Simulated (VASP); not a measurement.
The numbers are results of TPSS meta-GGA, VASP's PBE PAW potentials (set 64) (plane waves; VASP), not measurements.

VASP input:

**INCAR**
```
SYSTEM = Li
PREC = Accurate; ENCUT = 520; LREAL = F
LASPH = T
EDIFF = 1E-7; NELM = 100; ALGO = Normal
LMIXTAU = T
ISMEAR = -5
METAGGA = TPSS
ISIF = 2
LWAVE = F; LCHARG = F; LORBIT = 11
NEDOS = 601
```

File POSCAR:
```
Li
1
   -1.6982941928     1.6982941928     1.6982941928
    1.6982941928    -1.6982941928     1.6982941928
    1.6982941928     1.6982941928    -1.6982941928
Li
1
Direct
  0.0000000000   0.0000000000   0.0000000000
```

### KPOINTS
```
Automatic mesh
0
Gamma
17 17 17
0 0 0
```

KPOINTS_OPT:
```
k-points along high-symmetry lines
10
Line-mode
Reciprocal
  0.000000   0.000000   0.000000 ! GAMMA
  0.500000  -0.500000   0.500000 ! H

  0.500000  -0.500000   0.500000 ! H
  0.000000  -0.000000   0.500000 ! N

  0.000000  -0.000000   0.500000 ! N
  0.000000   0.000000   0.000000 ! GAMMA

  0.000000   0.000000   0.000000 ! GAMMA
  0.250000   0.250000   0.250000 ! P

  0.250000   0.250000   0.250000 ! P
  0.500000  -0.500000   0.500000 ! H

  0.250000   0.250000   0.250000 ! P
  0.000000  -0.000000   0.500000 ! N
```

POTCAR, in this order: Li_sv (PBE.64 set). Program: vasp_std.

The resulting files:

### OSZICAR
```
       N       E                     dE             d eps       ncg     rms          rms(c)
DAV:   1     0.405528434422E+02    0.40553E+02   -0.46452E+05  1650   0.181E+06
DAV:   2     0.388098300493E+02   -0.17430E+01   -0.16822E+01  1650   0.119E+04
DAV:   3     0.108236783142E+01   -0.37727E+02   -0.37473E+02  3300   0.205E+03
DAV:   4    -0.171473313409E+01   -0.27971E+01   -0.27315E+01  3280   0.439E+02
DAV:   5    -0.263573549962E+01   -0.92100E+00   -0.91518E+00  3250   0.394E+02    0.150E+00
DAV:   6    -0.256168287754E+01    0.74053E-01   -0.99787E+00  2410   0.321E+01    0.482E-01
DAV:   7    -0.265980108829E+01   -0.98118E-01   -0.40315E-01  1945   0.666E+00    0.274E-01
DAV:   8    -0.265310920401E+01    0.66919E-02   -0.34936E-02  2085   0.275E+00    0.628E-02
DAV:   9    -0.271880038219E+01   -0.65691E-01   -0.33850E-02  1660   0.198E+00    0.190E-01
DAV:  10    -0.266355172235E+01    0.55249E-01   -0.26068E-02  1650   0.199E+00    0.117E-01
DAV:  11    -0.266199403304E+01    0.15577E-02   -0.57754E-02  1685   0.276E+00    0.230E-01
DAV:  12    -0.266135686960E+01    0.63716E-03   -0.11044E-02  1680   0.145E+00    0.175E-01
DAV:  13    -0.265595041952E+01    0.54065E-02   -0.49265E-02  1740   0.233E+00    0.337E-02
DAV:  14    -0.266437131452E+01   -0.84209E-02   -0.11017E-02  1675   0.147E+00    0.434E-02
DAV:  15    -0.266416129369E+01    0.21002E-03   -0.31712E-04  1990   0.224E-01    0.410E-02
DAV:  16    -0.266434861340E+01   -0.18732E-03   -0.65700E-05  2165   0.114E-01    0.402E-02
DAV:  17    -0.266462829647E+01   -0.27968E-03   -0.10193E-04  1975   0.175E-01    0.301E-02
DAV:  18    -0.266456377136E+01    0.64525E-04   -0.43937E-06  1685   0.274E-02    0.286E-02
DAV:  19    -0.266475826166E+01   -0.19449E-03   -0.84204E-05  1805   0.115E-01    0.317E-02
DAV:  20    -0.266463833434E+01    0.11993E-03   -0.20253E-05  1715   0.571E-02    0.299E-02
DAV:  21    -0.266461881913E+01    0.19515E-04   -0.22030E-06  2390   0.156E-02    0.297E-02
DAV:  22    -0.266457077927E+01    0.48040E-04   -0.57474E-06  1660   0.516E-02    0.375E-02
DAV:  23    -0.266447959925E+01    0.91180E-04   -0.12248E-05  2085   0.510E-02    0.381E-02
DAV:  24    -0.266468909758E+01   -0.20950E-03   -0.56979E-05  1830   0.105E-01    0.388E-02
DAV:  25    -0.266432798280E+01    0.36111E-03   -0.15409E-04  1820   0.173E-01    0.371E-02
DAV:  26    -0.266311909234E+01    0.12089E-02   -0.10375E-03  2185   0.487E-01    0.427E-02
DAV:  27    -0.266271440767E+01    0.40468E-03   -0.16183E-04  2395   0.222E-01    0.572E-02
DAV:  28    -0.266243612382E+01    0.27828E-03   -0.57661E-05  2415   0.134E-01    0.652E-02
DAV:  29    -0.266256939231E+01   -0.13327E-03   -0.72804E-06  1650   0.251E-02    0.694E-02
DAV:  30    -0.266262517954E+01   -0.55787E-04   -0.17824E-06  2160   0.160E-02    0.702E-02
DAV:  31    -0.266242924437E+01    0.19594E-03   -0.16407E-05  1840   0.551E-02    0.695E-02
DAV:  32    -0.266300635716E+01   -0.57711E-03   -0.12794E-04  1940   0.160E-01    0.696E-02
DAV:  33    -0.266319555839E+01   -0.18920E-03   -0.29801E-05  2520   0.897E-02    0.650E-02
DAV:  34    -0.266393997456E+01   -0.74442E-03   -0.35549E-04  2185   0.286E-01    0.606E-02
DAV:  35    -0.266437043805E+01   -0.43046E-03   -0.21817E-04  2445   0.246E-01    0.510E-02
DAV:  36    -0.266500739232E+01   -0.63695E-03   -0.75933E-04  2200   0.437E-01    0.418E-02
DAV:  37    -0.266521435288E+01   -0.20696E-03   -0.30327E-04  2355   0.306E-01    0.274E-02
DAV:  38    -0.266533113604E+01   -0.11678E-03   -0.47371E-04  2190   0.366E-01    0.163E-02
DAV:  39    -0.266532262286E+01    0.85132E-05   -0.44621E-05  1650   0.128E-01    0.445E-03
DAV:  40    -0.266531025646E+01    0.12366E-04   -0.34050E-05  2385   0.104E-01    0.124E-03
DAV:  41    -0.266531524603E+01   -0.49896E-05   -0.60047E-06  1650   0.220E-02    0.317E-03
DAV:  42    -0.266532041044E+01   -0.51644E-05   -0.68113E-06  1920   0.414E-02    0.274E-03
DAV:  43    -0.266531625124E+01    0.41592E-05   -0.53747E-05  1905   0.116E-01    0.142E-03
DAV:  44    -0.266532171243E+01   -0.54612E-05   -0.90448E-06  1650   0.307E-02    0.194E-03
DAV:  45    -0.266532165929E+01    0.53141E-07   -0.25485E-07  2065   0.620E-03
   1 F= -.26653217E+01 E0= -.26653217E+01  d E =0.000000E+00
       N       E                     dE             ncg
```

### OUTCAR
```
------------------------ aborting loop because EDIFF is reached ----------------------------------------
  FORCE on cell =-STRESS in cart. coord.  units (eV):
  Direction    XX          YY          ZZ          XY          YZ          ZX
  --------------------------------------------------------------------------------------
  Total       -0.0119259     -0.0119259     -0.0119259     -0.0000000      0.0000000     -0.0000000
  in kB       -0.9752234     -0.9752234     -0.9752234     -0.0000000      0.0000000     -0.0000000
  external PRESSURE =      -0.9752234 kB  Pullay stress =       0.0000000 kB
  volume of cell :       19.59
      direct lattice vectors                 reciprocal lattice vectors
    -1.698294193  1.698294193  1.698294193     0.000000000  0.294413066  0.294413066
     1.698294193 -1.698294193  1.698294193     0.294413066  0.000000000  0.294413066
     1.698294193  1.698294193 -1.698294193     0.294413066  0.294413066  0.000000000
 POSITION                                       TOTAL-FORCE (eV/Angst)
 -----------------------------------------------------------------------------------
      0.00000      0.00000      0.00000         0.000000      0.000000      0.000000
 -----------------------------------------------------------------------------------
    total drift:                               -0.000000      0.000000      0.000000
  FREE ENERGIE OF THE ION-ELECTRON SYSTEM (eV)
  ---------------------------------------------------
  free  energy   TOTEN  =        -2.6653216593 eV

  energy  without entropy=       -2.6653216593  energy(sigma->0) =       -2.66532166

 total charge

# of ion       s       p       d       tot
------------------------------------------
    1        2.031   0.044   0.000   2.075
```
(Selected blocks of OUTCAR.)

For a metal the tetrahedron method with Blöchl corrections gives inexact stress and forces.

The compound is Li in the bcc structure. The cell was relaxed first and came out smaller than all-electron TPSS calculations give for Li, so its volume shouldn't be taken as the functional's own.
